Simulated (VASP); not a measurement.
# YSb (F-43m) in VASP: further runs

Aim: see how the results for YSb move with the level of theory and the settings. Levels: r2SCAN, PBE, LDA. Tasks: single point.

Everything below comes from runs of VASP 6.6.1. Logs are shortened: lines on timing, memory, paths and dates and some standing lists are left out, and cuts for length are marked.

## 1. The cell of the first run

It takes space group F-43m (No. 216, cubic). Conventional cell: a = 6.937 Å, b = 6.937 Å, c = 6.937 Å, α = 90.00°, β = 90.00°, γ = 90.00°. Y (site symmetry -43m) has 4 Sb at 3.00 Å within 4.0 Å. Within 4.0 Å of Sb (site symmetry -43m) lie 4 Y at 3.00 Å.

## 2. Single point, r2SCAN

Contents of POSCAR:

```
YSb
1.0
    0.0000000000      3.4682596666      3.4682596666
    3.4682596666      0.0000000000      3.4682596666
    3.4682596666      3.4682596666      0.0000000000
Y Sb
1 1
Direct
    0.0000000000      0.0000000000      0.0000000000
    0.2500000000      0.2500000000      0.2500000000
```

Contents of INCAR.step1:

```
PREC = Accurate
ENCUT = 550
ISMEAR = -1
SIGMA = 0.02
LREAL = False
LASPH = True
NELM = 120
NBANDS = 15
GGA = PE
ALGO = Normal
EDIFF = 1E-5
LWAVE = True
LCHARG = False
GGA_COMPAT = False
```

Contents of INCAR.step2:

```
PREC = Accurate
ENCUT = 550
EDIFF = 1E-6
ISMEAR = -1
SIGMA = 0.02
LREAL = False
LASPH = True
NELM = 120
ALGO = Normal
ISIF = 2
LWAVE = False
LCHARG = True
METAGGA = R2SCAN
LMIXTAU = True
LELF = True
LVHAR = True
NBANDS = 15
ISTART = 1
GGA_COMPAT = False
```

Contents of KPOINTS:

```
regular mesh
0
Gamma
  6 6 6
```

Potentials or basis: VASP PAW PBE potentials, release 64 (Y_sv, Sb).

Started as:

```
cat potpaw_PBE.64/Y_sv/POTCAR potpaw_PBE.64/Sb/POTCAR > POTCAR
cp INCAR.step1 INCAR
mpirun -np 1 vasp_std > vasp.out
cp INCAR.step2 INCAR
mpirun -np 1 vasp_std > vasp.out
```

OUTCAR:

```text
PREC = Accurate
   ENCUT = 550
   EDIFF = 1E-6
   ISMEAR = -1
   LREAL = False
   LASPH = True
   NELM = 120
   ISIF = 2
   METAGGA = R2SCAN
   ISTART = 1

 ion  position               nearest neighbor table
   1  0.000  0.000  0.000-   2 3.00   2 3.00   2 3.00   2 3.00
   2  0.250  0.250  0.250-   1 3.00   1 3.00   1 3.00   1 3.00

  LATTYP: Found a face centered cubic cell.
 ALAT       =     6.9365193332

  Lattice vectors:

 A1 = (   0.0000000000,   3.4682596666,   3.4682596666)
 A2 = (   3.4682596666,   0.0000000000,   3.4682596666)
 A3 = (   3.4682596666,   3.4682596666,   0.0000000000)

Analysis of symmetry for initial positions (statically):
=====================================================================
 Subroutine PRICEL returns:
 Original cell was already a primitive cell.

 Routine SETGRP: Setting up the symmetry group for a
 face centered cubic supercell.

 Subroutine GETGRP returns: Found 24 space group operations
 (whereof 24 operations were pure point group operations)
 out of a pool of 48 trial point group operations.

The static configuration has the point symmetry T_d .

Analysis of symmetry for dynamics (positions and initial velocities):
=====================================================================
 Subroutine PRICEL returns:
 Original cell was already a primitive cell.

 Routine SETGRP: Setting up the symmetry group for a
 face centered cubic supercell.

 Subroutine GETGRP returns: Found 24 space group operations
 (whereof 24 operations were pure point group operations)
 out of a pool of 48 trial point group operations.

The dynamic configuration has the point symmetry T_d .

 Subroutine INISYM returns: Found 24 space group operations
 (whereof 24 operations are pure point group operations),
 and found     1 'primitive' translations

----------------------------------------------------------------------------------------

                                     Primitive cell

  volume of cell :      83.4382

  direct lattice vectors                    reciprocal lattice vectors
     0.000000000  3.468259667  3.468259667    -0.144164523  0.144164523  0.144164523
     3.468259667  0.000000000  3.468259667     0.144164523 -0.144164523  0.144164523
     3.468259667  3.468259667  0.000000000     0.144164523  0.144164523 -0.144164523

  length of vectors
     4.904859858  4.904859858  4.904859858     0.249700278  0.249700278  0.249700278

[... 78 lines left out ...]
   ISYM   =      2    0-nonsym 1-usesym 2-fastsym
   POTIM  = 0.5000    time-step for ionic-motion
   TEBEG  =    0.0;   TEEND  =   0.0 temperature during run
   PSTRESS=    0.0 pullay stress
   NELECT =      16.0000    total number of electrons
   NUPDOWN=      -1.0000    fix difference up-down
   EMIN   =  10.00;   EMAX   =-10.00  energy-range for DOS
   EFERMI =   0.00;   METHOD = LEGACY
   ISMEAR =    -1;   SIGMA  =   0.02  broadening in eV -4-tet -1-fermi 0-gaus
   EFERMI_NEDOS =   21; number of points for ismear=-14 and -15
   IALGO  =     38    algorithm
   IMIX   =      4    mixing-type and parameters
     AMIX     =   0.40;   BMIX     =  1.00
     AMIX_MAG =   1.60;   BMIX_MAG =  1.00
  volume/ion in A,a.u.               =      41.72       281.53
  Fermi-wavevector in a.u.,A,eV,Ry     =   0.944046  1.783989 12.125827  0.891223
  Thomas-Fermi vector in A             =   2.071813
   LORBIT       =      0    0 simple, 1 ext, 2 COOP (PROOUT), +10 PAW based schemes
   METAGGA = R2SCAN    functional components
   LHFCALC =     F    Hartree Fock is set to
   AEXX    =    0.0000 exact exchange contribution
   IVDW    =     0    specifies the selected vdW correction
   LEPSILON=     F    determine dielectric tensor
   LRPA    =     F    only Hartree local field effects (RPA)
 non-spin polarized calculation
  energy-cutoff  :      550.00
  volume of cell :       83.44
 maximum number of plane-waves:      2457
 NGX is ok and might be reduce to    40
   NGX = 19   NGY = 19   NGZ = 19

 number of electron      16.0000000 magnetization

 Free energy of the ion-electron system (eV)
  ---------------------------------------------------
  ext. energy  EPLUGINS =         0.00000000
  ---------------------------------------------------
  free energy    TOTEN  =       -47.68899219 eV

  energy without entropy =      -47.68899219  energy(sigma->0) =      -47.68899219

 E-fermi :   1.9748     XC(G=0):  -8.3835

 val. band max:        1.4860875790   @ k =   0.5000   0.5000   0.0000
 cond. band min:       3.2262989542   @ k =   0.5000   0.5000   0.0000
 fundamental gap:      1.7402113752
 Fermi energy:         1.9748422902

 k-point     1 :       0.0000    0.0000    0.0000
  band No.  band energies     occupation
      1     -42.2950      2.00000
      2     -21.5926      2.00000
      3     -21.5926      2.00000
      4     -21.5926      2.00000
      5      -6.6591      2.00000
      6       0.9823      2.00000
      7       0.9823      2.00000
      8       0.9823      2.00000
      9       4.6720      0.00000
     10       4.6720      0.00000
     11       4.8768      0.00000
     12       8.1013      0.00000
     13       8.1013      0.00000
     14       8.1013      0.00000
[... 257 lines left out ...]
      2     -21.6258      2.00000
      3     -21.6080      2.00000
      4     -21.6049      2.00000
      5      -5.9024      2.00000
      6       0.0136      2.00000
      7       0.8790      2.00000
      8       1.4249      2.00000
      9       3.2984      0.00000
     10       4.5422      0.00000
     11       5.1688      0.00000
     12       5.5697      0.00000
     13       6.2502      0.00000
     14       9.1738      0.00000
     15       9.7619      0.00000

------------------------ aborting loop because EDIFF is reached ----------------------------------------

  FORCE on cell =-STRESS in cart. coord.  units (eV):
  Direction    XX          YY          ZZ          XY          YZ          ZX
  --------------------------------------------------------------------------------------
  -------------------------------------------------------------------------------------
  Total        0.0151499      0.0151499      0.0151499      0.0000000     -0.0000000      0.0000000
  in kB        0.2909086      0.2909086      0.2909086      0.0000000     -0.0000000      0.0000000
  external PRESSURE =       0.2909086 kB  Pullay stress =       0.0000000 kB

 VOLUME and BASIS-vectors are now :
 -----------------------------------------------------------------------------
  energy-cutoff  :      550.00
  volume of cell :       83.44
      direct lattice vectors                 reciprocal lattice vectors
     0.000000000  3.468259667  3.468259667    -0.144164523  0.144164523  0.144164523
     3.468259667  0.000000000  3.468259667     0.144164523 -0.144164523  0.144164523
     3.468259667  3.468259667  0.000000000     0.144164523  0.144164523 -0.144164523

 POSITION                                       TOTAL-FORCE (eV/Angst)
 -----------------------------------------------------------------------------------
      0.00000      0.00000      0.00000        -0.000000     -0.000000     -0.000000
      1.73413      1.73413      1.73413         0.000000      0.000000      0.000000
 -----------------------------------------------------------------------------------
    total drift:                                0.000000      0.000000      0.000000

  FREE ENERGIE OF THE ION-ELECTRON SYSTEM (eV)
  ---------------------------------------------------
  free  energy   TOTEN  =       -47.6889921863 eV

  energy  without entropy=      -47.6889921863  energy(sigma->0) =      -47.68899219
```

OSZICAR.step1:

```text
N       E                     dE             d eps       ncg     rms          rms(c)
DAV:   1     0.557636857122E+02    0.55764E+02   -0.67896E+03   480   0.945E+02
DAV:   2    -0.928838366575E+01   -0.65052E+02   -0.60289E+02   648   0.188E+02
DAV:   3    -0.128063075433E+02   -0.35179E+01   -0.34730E+01   736   0.341E+01
DAV:   4    -0.129638386408E+02   -0.15753E+00   -0.15733E+00   687   0.723E+00
DAV:   5    -0.129663895900E+02   -0.25509E-02   -0.25508E-02   683   0.841E-01    0.218E+01
DAV:   6    -0.118894386360E+02    0.10770E+01   -0.15662E+00   571   0.605E+00    0.164E+01
DAV:   7    -0.118527198941E+02    0.36719E-01   -0.92109E-01   657   0.469E+00    0.482E+00
DAV:   8    -0.118355758834E+02    0.17144E-01   -0.28149E-01   550   0.291E+00    0.720E-01
DAV:   9    -0.118295352266E+02    0.60407E-02   -0.17332E-02   529   0.846E-01    0.255E-01
DAV:  10    -0.118293973298E+02    0.13790E-03   -0.41250E-03   635   0.346E-01    0.242E-01
DAV:  11    -0.118294990289E+02   -0.10170E-03   -0.48887E-04   537   0.174E-01    0.114E-01
DAV:  12    -0.118294924109E+02    0.66180E-05   -0.28445E-05   678   0.335E-02
   1 F= -.11829492E+02 E0= -.11829492E+02  d E =-.186551E-10
```

It took 2.6 min on 1 thread of Intel Xeon 8481C, shared host; peak memory 0.28 GiB.

Results:

```yaml
Free_energy: -47.6890 eV
Pressure: 0.0 GPa
Band_gap_on_the_k_mesh: 1.74 eV
```

Caveat: the structure was generated, so it needn't be the stable form of YSb; the PAW data sets were made with another functional, which shifts forces and pressure a little; spin-orbit coupling is left out, which moves the levels of the heavy elements.

## 3. Single point, PBE

Contents of INCAR:

```
ALGO = Normal
EDIFF = 1E-6
ENCUT = 500
GGA = PE
GGA_COMPAT = F
ISIF = 2
ISMEAR = -1
LASPH = T
LCHARG = F
LREAL = F
LWAVE = F
NBANDS = 15
NELM = 120
PREC = Accurate
SIGMA = 0.02
```

Contents of KPOINTS:

```
k-points
0
Gamma
  6 6 6
```

POSCAR is that of step 2.

Potentials or basis: VASP PAW PBE potentials, release 64 (Y_sv, Sb).

Started as:

```
cat potpaw_PBE.64/Y_sv/POTCAR potpaw_PBE.64/Sb/POTCAR > POTCAR
mpirun -np 1 vasp_std > vasp.out
```

It took 30 s on 1 thread of Intel Xeon 8481C, shared host; peak memory 0.22 GiB.

Results (log left out):

```yaml
Free_energy: -11.8295 eV
Pressure: 0.3 GPa
Band_gap_on_the_k_mesh: 1.45 eV
```

Levels at points of the mesh, in eV from the valence-band top:
| k point | band 5 | band 6 | band 7 | band 8 | band 9 | band 10 | band 11 | band 12 |
| --- | --- | --- | --- | --- | --- | --- | --- | --- |
| (0.00, 0.00, 0.00) | -7.91 | -0.53 | -0.53 | -0.53 | 2.75 | 2.75 | 2.82 | 6.15 |
| (0.50, 0.00, 0.00) | -7.36 | -1.69 | -0.30 | -0.30 | 2.78 | 2.98 | 2.98 | 4.35 |
| (0.50, 0.50, 0.00) | -7.17 | -1.85 | 0.00 | 0.00 | 1.45 | 2.64 | 3.34 | 3.51 |

Caveat: the structure was generated, so it needn't be the stable form of YSb; spin-orbit coupling is left out, which moves the levels of the heavy elements. A k mesh can miss the band edges.

## 4. Single point, LDA

Contents of INCAR:

```
ALGO = Normal
EDIFF = 1E-6
ENCUT = 500
GGA = CA
GGA_COMPAT = F
ISIF = 2
ISMEAR = 0
LASPH = T
LCHARG = F
LREAL = F
LWAVE = F
NBANDS = 15
NELM = 120
PREC = Accurate
SIGMA = 0.01
```

KPOINTS is that of step 3.

POSCAR is that of step 3.

Potentials or basis: VASP PAW LDA potentials, release 64 (Y_sv, Sb).

Started as:

```
cat potpaw_LDA.64/Y_sv/POTCAR potpaw_LDA.64/Sb/POTCAR > POTCAR
mpirun -np 1 vasp_std > vasp.out
```

OUTCAR:

```text
EDIFF = 1E-6
   ENCUT = 500
   GGA = CA
   ISIF = 2
   ISMEAR = 0
   LASPH = T
   LREAL = F
   NELM = 120
   PREC = Accurate

 ion  position               nearest neighbor table
   1  0.000  0.000  0.000-   2 3.00   2 3.00   2 3.00   2 3.00
   2  0.250  0.250  0.250-   1 3.00   1 3.00   1 3.00   1 3.00

  LATTYP: Found a face centered cubic cell.
 ALAT       =     6.9365193332

  Lattice vectors:

 A1 = (   0.0000000000,   3.4682596666,   3.4682596666)
 A2 = (   3.4682596666,   0.0000000000,   3.4682596666)
 A3 = (   3.4682596666,   3.4682596666,   0.0000000000)

Analysis of symmetry for initial positions (statically):
=====================================================================
 Subroutine PRICEL returns:
 Original cell was already a primitive cell.

 Routine SETGRP: Setting up the symmetry group for a
 face centered cubic supercell.

 Subroutine GETGRP returns: Found 24 space group operations
 (whereof 24 operations were pure point group operations)
 out of a pool of 48 trial point group operations.

The static configuration has the point symmetry T_d .

Analysis of symmetry for dynamics (positions and initial velocities):
[... 166 lines left out ...]
      8       0.9766      2.00000
      9       4.1691      0.00000
     10       4.1691      0.00000
     11       4.1700      0.00000
     12       7.6159      0.00000
     13       7.6159      0.00000
     14       7.6159      0.00000
[... 257 lines left out ...]
      2     -20.7656      2.00000
      3     -20.7491      2.00000
      4     -20.7459      2.00000
      5      -5.7229      2.00000
      6      -0.0291      2.00000
      7       0.8612      2.00000
      8       1.4575      2.00000
      9       2.9458      0.00000
     10       4.1092      0.00000
     11       4.5885      0.00000
     12       5.0933      0.00000
     13       5.6883      0.00000
     14       8.6382      0.00000
     15       9.0806      0.00000

------------------------ aborting loop because EDIFF is reached ----------------------------------------

  FORCE on cell =-STRESS in cart. coord.  units (eV):
  Direction    XX          YY          ZZ          XY          YZ          ZX
  --------------------------------------------------------------------------------------
  -------------------------------------------------------------------------------------
  Total       -1.1940446     -1.1940446     -1.1940446     -0.0000000     -0.0000000      0.0000000
  in kB      -22.9280075    -22.9280075    -22.9280075     -0.0000000     -0.0000000      0.0000000
  external PRESSURE =     -22.9280075 kB  Pullay stress =       0.0000000 kB

 VOLUME and BASIS-vectors are now :
 -----------------------------------------------------------------------------
  energy-cutoff  :      500.00
  volume of cell :       83.44
      direct lattice vectors                 reciprocal lattice vectors
     0.000000000  3.468259667  3.468259667    -0.144164523  0.144164523  0.144164523
     3.468259667  0.000000000  3.468259667     0.144164523 -0.144164523  0.144164523
     3.468259667  3.468259667  0.000000000     0.144164523  0.144164523 -0.144164523

 POSITION                                       TOTAL-FORCE (eV/Angst)
 -----------------------------------------------------------------------------------
      0.00000      0.00000      0.00000         0.000000     -0.000000     -0.000000
      1.73413      1.73413      1.73413        -0.000000      0.000000      0.000000
 -----------------------------------------------------------------------------------
    total drift:                                0.000000      0.000000      0.000000

  FREE ENERGIE OF THE ION-ELECTRON SYSTEM (eV)
  ---------------------------------------------------
  free  energy   TOTEN  =       -12.8414220473 eV

  energy  without entropy=      -12.8414220473  energy(sigma->0) =      -12.84142205
```

OSZICAR:

```text
N       E                     dE             d eps       ncg     rms          rms(c)
DAV:   1     0.556170692929E+02    0.55617E+02   -0.66934E+03   480   0.905E+02
DAV:   2    -0.990290875558E+01   -0.65520E+02   -0.61175E+02   655   0.183E+02
DAV:   3    -0.139309412689E+02   -0.40280E+01   -0.39804E+01   743   0.352E+01
DAV:   4    -0.140852356154E+02   -0.15429E+00   -0.15414E+00   642   0.661E+00
DAV:   5    -0.140893658163E+02   -0.41302E-02   -0.41297E-02   705   0.961E-01    0.221E+01
DAV:   6    -0.129386671753E+02    0.11507E+01   -0.16357E+00   564   0.613E+00    0.166E+01
DAV:   7    -0.128698926754E+02    0.68774E-01   -0.85732E-01   658   0.445E+00    0.472E+00
DAV:   8    -0.128484064972E+02    0.21486E-01   -0.28491E-01   564   0.285E+00    0.794E-01
DAV:   9    -0.128418439635E+02    0.65625E-02   -0.16609E-02   543   0.827E-01    0.249E-01
DAV:  10    -0.128414803540E+02    0.36361E-03   -0.32779E-03   607   0.310E-01    0.232E-01
DAV:  11    -0.128414336559E+02    0.46698E-04   -0.31618E-04   538   0.149E-01    0.136E-01
DAV:  12    -0.128414236417E+02    0.10014E-04   -0.20866E-05   670   0.340E-02    0.245E-02
DAV:  13    -0.128414221508E+02    0.14909E-05   -0.31122E-05   678   0.286E-02    0.140E-02
DAV:  14    -0.128414220473E+02    0.10351E-06   -0.30476E-06   566   0.985E-03
   1 F= -.12841422E+02 E0= -.12841422E+02  d E =-.810050E-24
```

stdout:

```text
POSCAR found type information on POSCAR Y Sb
 POSCAR found :  2 types and       2 ions
 scaLAPACK will be used
 LDA part: xc-table for (Slater(with rela. corr.)+CA(PZ))
 , standard interpolation
 POSCAR, INCAR and KPOINTS ok, starting setup
 FFT: planning ... GRIDC
 FFT: planning ... GRID_SOFT
 FFT: planning ... GRID
 WAVECAR not read
 entering main loop
```

Run time: 20 s. Hardware: 1 thread of Intel Xeon 8481C, shared host; peak memory 0.19 GiB.

What came out:

- Free energy: -12.8414 eV
- Pressure: -2.3 GPa
- Band gap on the k mesh: 1.36 eV

Caveat: the structure was generated, so it needn't be the stable form of YSb; spin-orbit coupling is left out, which moves the levels of the heavy elements. A k mesh can miss the band edges.

[end of part 1 of 2]
